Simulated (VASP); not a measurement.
A cell of CoGa (CsCl type) near equilibrium:

```
CoGa
1.0
    2.87897     0.00000     0.00000
    0.00000     2.87897     0.00000
    0.00000     0.00000     2.87897
Ga Co
1 1
Cartesian
  1.43949   1.43949   1.43949
  0.00000   0.00000   0.00000
```

All values below come from PBE GGA, VASP's PBE PAW potentials (set 64) (plane waves; VASP).

```json
[
 {"run": "as it is", "ΔE (meV/atom)": "0.0", "σxx": "0.60", "σyy": "0.60", "σzz": "0.60", "largest shear component, with its sign (GPa)": "0.00", "largest force (eV/Å)": "0.000"},
 {"run": "after one change", "ΔE (meV/atom)": "62.1", "σxx": "1.97", "σyy": "4.78", "σzz": "4.78", "largest shear component, with its sign (GPa)": "0.00", "largest force (eV/Å)": "1.240"}
]
```
Stress is in GPa, positive when the cell is compressed.

Q: Which change was made?
A) atom 1 (Ga) moved by -0.050 Å along z
B) atom 1 (Ga) moved by 0.025 Å along z
C) atom 1 (Ga) moved by 0.200 Å along y
D) atom 1 (Ga) moved by 0.200 Å along x

A: D, atom 1 (Ga) moved by 0.200 Å along x

The compound is CoGa in the CsCl type structure. The run is not spin-polarised, so no magnetic state was tried.
